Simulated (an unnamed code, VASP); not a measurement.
# KH20BrO10 (box of 20 H2O and 2 K and 2 Br): VASP beside the unnamed code

One calculation is typed for both programs; each brings its own data sets. How far apart do they land? The cell is taken from a series of runs on this material, whose earlier steps may have relaxed, scaled, displaced or heated it; both programs get it as it stands.

Calculated with the unnamed code; plane waves, with VASP 6.6.1 beside it; HSE06.

## Step 1: The starting structure

The cell holds 64 atoms: 20 O, 40 H, 2 K and 2 Br. Its edges and angles: a = 9.485 Å, b = 9.485 Å, c = 9.485 Å, α = 90.0°, β = 90.0°, γ = 90.0°. As first built, before any earlier steps moved the atoms or strained the cell (in the runner's words): 20 H2O and 2 K and 2 Br set on a grid with random turns in a cube of 9.485 A (1.164 g/cm^3); not equilibrated.

## Step 2: VASP: single point, HSE06

A single point takes one fixed geometry, so differences don't come from the geometry; what else differs is listed under the comparison.

Lines of VASP's logs that name or quote its potential files are left out.

The run reads the wave functions of an earlier VASP run, which isn't shown here.

INCAR

```
SYSTEM = KH20BrO10
PREC = Accurate
ENCUT = 520
EDIFF = 1E-06
NELM = 100
ISMEAR = 0
SIGMA = 0.01
LREAL = Auto
ALGO = Normal
LHFCALC = .TRUE.
AEXX = 0.25
GGA = PE
HFSCREEN = 0.208
LASPH = .TRUE.
NBANDS = 140
PRECFOCK = Fast
LORBIT = 11
LWAVE = .FALSE.
LCHARG = .FALSE.
ISIF = 2
```

POSCAR

```
KH20BrO10
1.0
    9.4850000000      0.0000000000      0.0000000000
    0.0000000000      9.4850000000      0.0000000000
    0.0000000000      0.0000000000      9.4850000000
O H K Br
20 40 2 2
Direct
    0.4830760000      0.5923050000      0.6835840000
    0.5232760000      0.2580740000      0.8290540000
    0.9088160000      0.1678710000      0.0718070000
    0.2398630000      0.5027580000      0.6001780000
    0.6521700000      0.5733510000      0.1363640000
    0.1451180000      0.4560480000      0.2384700000
    0.8211880000      0.6795820000      0.6120580000
    0.2818550000      0.1836430000      0.7261400000
    0.0370790000      0.2157390000      0.8286070000
    0.1877230000      0.8759790000      0.3339820000
    0.8702470000      0.3492220000      0.4769240000
    0.0969430000      0.7319130000      0.5494720000
    0.9363370000      0.1082900000      0.5847620000
    0.5551190000      0.8464400000      0.1388220000
    0.3017310000      0.6927850000      0.1726210000
    0.4769390000      0.5118700000      0.9379220000
    0.8674390000      0.4069440000      0.2000230000
    0.1193800000      0.1120400000      0.2263330000
    0.6368960000      0.0828920000      0.0030870000
    0.7192770000      0.9343510000      0.5219730000
    0.3897270000      0.5545400000      0.6434550000
    0.4768870000      0.6949000000      0.6645660000
    0.5645960000      0.1845550000      0.8969590000
    0.5049340000      0.3450570000      0.8857360000
    0.8880250000      0.2657590000      0.1114590000
    0.9572020000      0.1801570000      0.9771290000
    0.2054290000      0.4901510000      0.6985620000
    0.1851030000      0.5892500000      0.5684560000
    0.5961280000      0.5686680000      0.2222990000
    0.5826450000      0.5482450000      0.0570570000
    0.2024130000      0.5446390000      0.2412190000
    0.1495480000      0.4363090000      0.1358440000
    0.9230790000      0.6942440000      0.5936280000
    0.7777920000      0.7702330000      0.5843030000
    0.3053710000      0.0877820000      0.6912170000
    0.3758080000      0.2163180000      0.7712160000
    0.0453890000      0.3188430000      0.8454300000
    0.1403990000      0.1925330000      0.7980380000
    0.2671180000      0.8994030000      0.3993150000
    0.1528010000      0.9690320000      0.2897300000
    0.8563300000      0.3611130000      0.3734340000
    0.8807860000      0.2470010000      0.5029880000
    0.1113480000      0.7839770000      0.4574040000
    0.1503900000      0.7908930000      0.6159730000
    0.9550100000      0.1382510000      0.6840690000
    0.8567280000      0.0399610000      0.5802780000
    0.4596600000      0.8033990000      0.1439640000
    0.6158340000      0.7626380000      0.1250130000
    0.2502690000      0.7692250000      0.2288250000
    0.2510960000      0.6813160000      0.0824950000
    0.4807940000      0.5570720000      0.8378160000
    0.3746540000      0.5137930000      0.9599320000
    0.9608340000      0.4543430000      0.2126660000
    0.7925270000      0.4760690000      0.1687630000
    0.0283900000      0.1273950000      0.1651490000
    0.1966400000      0.1370570000      0.1635920000
    0.6035880000      0.9939120000      0.0493120000
    0.7352490000      0.1019630000      0.0326190000
    0.7106020000      0.9279110000      0.4195500000
    0.6194750000      0.9414690000      0.5553180000
    0.1498540000      0.2763750000      0.4673810000
    0.7168480000      0.4425290000      0.6776530000
    0.3957670000      0.9046280000      0.5893840000
    0.1360930000      0.5259510000      0.9161970000
```

KPOINTS

```
Automatic mesh
0
Gamma
1 1 1
0 0 0
```

Potentials, in the order of the species: O, H, K_sv and Br (PBE family, release 64).

Started as:

```console
export OMP_NUM_THREADS=3
mpirun -np 1 vasp_gam
```

The log of the run:

```text
[banner, memory and clock lines left out]
running    1 mpi-ranks, on    1 nodes
[...]
Offloading initialized ...    1 GPUs detected
[...]
LDA part: xc-table for (Slater+PW92), standard interpolation
 found WAVECAR, reading the header
 POSCAR, INCAR and KPOINTS ok, starting setup
[...]
reading WAVECAR
 the WAVECAR file was read successfully
 initial charge from wavefunction
 entering main loop
       N       E                     dE             d eps       ncg     rms          rms(c)
DAV:   1    -0.371513332168E+03   -0.37151E+03   -0.41050E+00   320   0.754E+00    0.196E+00
DAV:   2    -0.371574985397E+03   -0.61653E-01   -0.37299E-01   336   0.158E+00    0.146E+00
DAV:   3    -0.371562995646E+03    0.11990E-01   -0.20756E-02   368   0.357E-01    0.943E-01
DAV:   4    -0.371559375098E+03    0.36205E-02   -0.49570E-03   336   0.174E-01    0.567E-01
[...]
DAV:  15    -0.371557043292E+03    0.21799E-05   -0.29514E-07   224   0.242E-03    0.275E-03
DAV:  16    -0.371557041977E+03    0.13149E-05   -0.20968E-07   208   0.200E-03    0.210E-03
DAV:  17    -0.371557041187E+03    0.79019E-06   -0.13844E-07   224   0.165E-03
   1 F= -.37155704E+03 E0= -.37155704E+03  d E =-.342045E-25
```

OUTCAR, selected parts (step 2):

```text
  Total       -6.1856281     -1.8001450     -4.3845088     -1.4615233      0.8177850     -2.2285801
  in kB      -11.6140151     -3.3799173     -8.2322684     -2.7441277      1.5354572     -4.1843387
  external PRESSURE =      -7.7420669 kB  Pullay stress =       0.0000000 kB

 POSITION                                       TOTAL-FORCE (eV/Angst)
 -----------------------------------------------------------------------------------
      4.58198      5.61801      6.48379        -0.674238      0.490077     -0.495945
      4.96327      2.44783      7.86358         0.240415      0.065445      0.843923
      8.62012      1.59226      0.68109         0.206595      0.703402     -0.389594
      2.27510      4.76866      5.69269        -0.608597      0.478685      0.405481
      6.18583      5.43823      1.29341        -0.758382     -0.238808     -0.023863
      1.37644      4.32562      2.26189         0.581936      0.510613     -0.622893
      7.78897      6.44584      5.80537         0.428645      0.754903     -0.286381
      2.67339      1.74185      6.88744         0.820312     -0.425659      0.055751
      0.35169      2.04628      7.85934         0.768700      0.565646     -0.084194
      1.78055      8.30866      3.16782         0.228053      0.847504      0.091921
      8.25429      3.31237      4.52362        -0.098447     -0.518852     -0.566237
      0.91950      6.94219      5.21174         0.440501      0.865556     -0.188409
      8.88116      1.02713      5.54647        -0.382111     -0.424979      0.692059
      5.26530      8.02848      1.31673        -0.243879     -0.871594      0.004989
[...]
-----------------------------------------------------------------------------------
    total drift:                               -0.055844      0.013452     -0.027219

  FREE ENERGIE OF THE ION-ELECTRON SYSTEM (eV)
  ---------------------------------------------------
  free  energy   TOTEN  =      -371.5570411866 eV

  energy  without entropy=     -371.5570411866  energy(sigma->0) =     -371.55704119

[... 3 further parts left out ...]
[key lines of the parts left out:]
E-fermi :  -4.3430
```

The run ends at a pressure of -0.77 GPa, with forces up to 0.99 eV/Å.

## Step 3: unnamed code: single point, HSE06

The unnamed code runs on its default PAW (the set named soft_2) files.

The same cell, functional and mesh now go to the unnamed code, which takes its cutoff from its data sets.

input.yaml

```yaml
crystal:
  lattice:
    - [9.485, 0.0, 0.0]
    - [0.0, 9.485, 0.0]
    - [0.0, 0.0, 9.485]
  atoms:
    - { symbol: O, position: [0.48307621513007265, 0.5923054496983828, 0.6835839447442567] }
    - { symbol: H, position: [0.38972739402280726, 0.554540040832902, 0.6434551073986692] }
    - { symbol: H, position: [0.47688670748343026, 0.6949000765084993, 0.6645657686519622] }
    - { symbol: O, position: [0.5232760009900959, 0.25807387958094125, 0.8290535371958533] }
    - { symbol: H, position: [0.5645955945405615, 0.1845545224857041, 0.8969587462666051] }
    - { symbol: H, position: [0.5049339423525196, 0.34505746483883076, 0.8857364966536238] }
    - { symbol: O, position: [0.9088163252584126, 0.16787073014308904, 0.0718066777045597] }
    - { symbol: H, position: [0.8880249820729141, 0.265758524891869, 0.11145903596298995] }
    - { symbol: H, position: [0.9572015328753304, 0.1801565662800567, -0.022871121340137527] }
    - { symbol: O, position: [0.23986289625443344, 0.5027578567717891, 0.6001778923841203] }
    - { symbol: H, position: [0.20542877823955483, 0.49015102039973524, 0.6985619204953066] }
    - { symbol: H, position: [0.18510295520219727, 0.5892501601024963, 0.5684559418927432] }
    - { symbol: O, position: [0.6521697087246343, 0.5733506267901037, 0.1363639722447556] }
    - { symbol: H, position: [0.5961276096058693, 0.5686682095508803, 0.22229908531998835] }
    - { symbol: H, position: [0.5826454534772018, 0.5482447282086582, 0.05705710056037157] }
    - { symbol: O, position: [0.14511839135904825, 0.45604813976781594, 0.23846985211826313] }
    - { symbol: H, position: [0.20241290416956337, 0.544638806021573, 0.24121918380432822] }
    - { symbol: H, position: [0.14954782353210136, 0.4363088440756374, 0.13584401267719654] }
    - { symbol: O, position: [0.8211878361107369, 0.6795815336479206, 0.6120578824754891] }
    - { symbol: H, position: [0.9230788707526509, 0.6942439374521707, 0.5936276041843651] }
    - { symbol: H, position: [0.7777918566256257, 0.7702331150398961, 0.5843029584556644] }
    - { symbol: O, position: [0.28185458448570067, 0.1836429248668789, 0.7261397370511262] }
    - { symbol: H, position: [0.30537084111906104, 0.08778196613421638, 0.6912166810379509] }
    - { symbol: H, position: [0.3758078483815833, 0.2163178941039426, 0.7712160828454616] }
    - { symbol: O, position: [0.03707912737507328, 0.21573866549223666, 0.8286070132532304] }
    - { symbol: H, position: [0.04538899283317227, 0.3188430149956527, 0.8454298506201503] }
    - { symbol: H, position: [0.14039949063560633, 0.19253254655315005, 0.798037599499097] }
    - { symbol: O, position: [0.18772284763721828, 0.8759792371630495, 0.33398249188538276] }
    - { symbol: H, position: [0.2671182356051927, 0.8994032084493869, 0.3993152258609131] }
    - { symbol: H, position: [0.15280139006304472, 0.9690316765577324, 0.2897296779998451] }
    - { symbol: O, position: [0.870247378387546, 0.3492217966035412, 0.4769241509410036] }
    - { symbol: H, position: [0.8563296020239825, 0.36111313834854836, 0.3734341713405406] }
    - { symbol: H, position: [0.8807860479917472, 0.24700078408209725, 0.5029880971477598] }
    - { symbol: O, position: [0.09694296063753156, 0.731912645670808, 0.5494717023519554] }
    - { symbol: H, position: [0.11134824240710794, 0.7839765494708887, 0.45740378315802876] }
    - { symbol: H, position: [0.15039012751154957, 0.790892622687091, 0.6159725435589155] }
    - { symbol: O, position: [0.9363371636242833, 0.10829034045818992, 0.5847620113166953] }
    - { symbol: H, position: [0.9550102394282884, 0.13825072028887664, 0.6840693668819451] }
    - { symbol: H, position: [0.8567278265525814, 0.03996099557433481, 0.5802784399335384] }
    - { symbol: O, position: [0.5551191432392955, 0.8464398335463199, 0.13882161993313255] }
    - { symbol: H, position: [0.4596598464614181, 0.8033991074940516, 0.14396440779180203] }
    - { symbol: H, position: [0.6158344121356083, 0.7626379156521965, 0.12501300842722374] }
    - { symbol: O, position: [0.3017313341903292, 0.6927852425275869, 0.17262111128251426] }
    - { symbol: H, position: [0.2502691740491569, 0.7692253737970698, 0.22882493123258] }
    - { symbol: H, position: [0.25109550866337105, 0.6813155768628616, 0.08249503724677933] }
    - { symbol: O, position: [0.47693866711162725, 0.5118702347346683, 0.9379219148146798] }
    - { symbol: H, position: [0.4807944151806263, 0.5570716185611325, 0.8378161709732934] }
    - { symbol: H, position: [0.3746542456118144, 0.5137925272082592, 0.9599324343367228] }
    - { symbol: O, position: [0.8674388439060438, 0.4069435880324638, 0.20002344147453638] }
    - { symbol: H, position: [0.9608340028134301, 0.4543425502020002, 0.2126660582092267] }
    - { symbol: H, position: [0.7925274347994037, 0.47606924834171876, 0.16876346143331844] }
    - { symbol: O, position: [0.11938016088087815, 0.11204030443224196, 0.22633291573419814] }
    - { symbol: H, position: [0.02839023306623959, 0.12739537955464933, 0.16514870129674564] }
    - { symbol: H, position: [0.19664043214091573, 0.13705735460335403, 0.1635919455754292] }
    - { symbol: O, position: [0.6368959131558476, 0.08289208300199169, 0.003086787204252624] }
    - { symbol: H, position: [0.603588078743115, -0.006087788722654082, 0.049311753263892] }
    - { symbol: H, position: [0.7352488074846644, 0.1019632956204769, 0.032619461809073214] }
    - { symbol: O, position: [0.7192769934307022, 0.9343512330327566, 0.5219729528179055] }
    - { symbol: H, position: [0.7106016720659841, 0.9279112371745895, 0.4195495040293765] }
    - { symbol: H, position: [0.6194746370127324, 0.9414689649673047, 0.555318429216861] }
    - { symbol: K, position: [0.1498536790559532, 0.276374983100173, 0.46738123191408176] }
    - { symbol: K, position: [0.7168479960004481, 0.4425289632768862, 0.677652756142007] }
    - { symbol: Br, position: [0.39576692516573314, 0.9046283145003893, 0.5893843647015979] }
    - { symbol: Br, position: [0.13609316143504546, 0.5259512928418424, 0.9161965797400168] }
kpoints:
  mp_grid:
    grid: [1, 1, 1]
hamiltonian:
  xc: hse06
  dispersion: none
scf:
  occupations:
    method: fixed
output:
  forces: true
  stress: true
  eigenvalues: true
```

Started as:

```console
python study.py
```

This run, without the script's others, took 1.7 min on 2 threads of Intel Xeon at 2.30GHz, shared host.

## Step 4: Comparison

Known differences besides the potentials themselves: exact exchange at q = 0 is treated differently, which shows on coarse meshes; VASP keeps PBE cores, the unnamed code makes them for the functional; fixed occupations in the unnamed code, narrow Gaussian smearing in VASP; VASP takes a coarser grid for exact exchange (PRECFOCK = Fast); the unnamed code takes its cutoff from its data sets, VASP runs at 520 eV. Total energies have different zeros and are not compared.

Both answers:

| quantity | unnamed code | VASP | difference |
| --- | --- | --- | --- |
| pressure (GPa) | -0.80 | -0.77 | -0.03 |
| gap on the k mesh (eV) | 5.719 | 5.745 | -0.026 |

Forces on 10 of the 64 atoms, those with the largest forces and the largest differences (eV/Å; atoms numbered as in POSCAR):

| atom | unnamed code x, y, z | VASP x, y, z |
| --- | --- | --- |
| O1 | -0.707, 0.538, -0.571 | -0.674, 0.490, -0.496 |
| O6 | 0.644, 0.549, -0.695 | 0.582, 0.511, -0.623 |
| O8 | 0.930, -0.469, 0.034 | 0.820, -0.426, 0.056 |
| O9 | 0.847, 0.638, -0.112 | 0.769, 0.566, -0.084 |
| O12 | 0.484, 0.963, -0.203 | 0.441, 0.866, -0.188 |
| O16 | -0.815, 0.402, -0.533 | -0.733, 0.381, -0.462 |
| O20 | -0.871, 0.094, -0.575 | -0.792, 0.100, -0.485 |
| H29 | 0.341, 0.003, -0.581 | 0.285, 0.003, -0.427 |
| H56 | -0.515, -0.177, 0.377 | -0.382, -0.135, 0.312 |
| H59 | 0.012, 0.052, 0.722 | 0.044, 0.037, 0.565 |

The forces differ by 68 meV/Å r.m.s., which is 14.8 % of the r.m.s. force of 0.455 eV/Å (both taken over all components). A gap on the mesh is an upper bound, since the band edges may lie between its points.

## Step 5: What came out

```yaml
r_m_s_force_difference_single_point_hse06: 15 % of the r.m.s. force
```

The r.m.s. force difference is 15 % of the r.m.s. force (single point, HSE06), beyond the 3 % picked in this series as the mark of a large difference. What causes the difference of the single point, HSE06 pair stays open here. How closely two codes agree says nothing of how well the functional describes the real material.

[Lines on the potential files, build, host, timing and source positions are cut from VASP's logs without a mark.]

[Logs are printed without paths, hosts, clocks, repeated set-up lines and the standing remarks that a program may print on its own settings, such as how far it seeks lower states.]

[Hosts, paths, dates, database ids (printed as entryN), source tags and the programs' standing remarks are cut or masked in the printed files.]

[VASP runs that did not converge can be left out without a line of their own.]
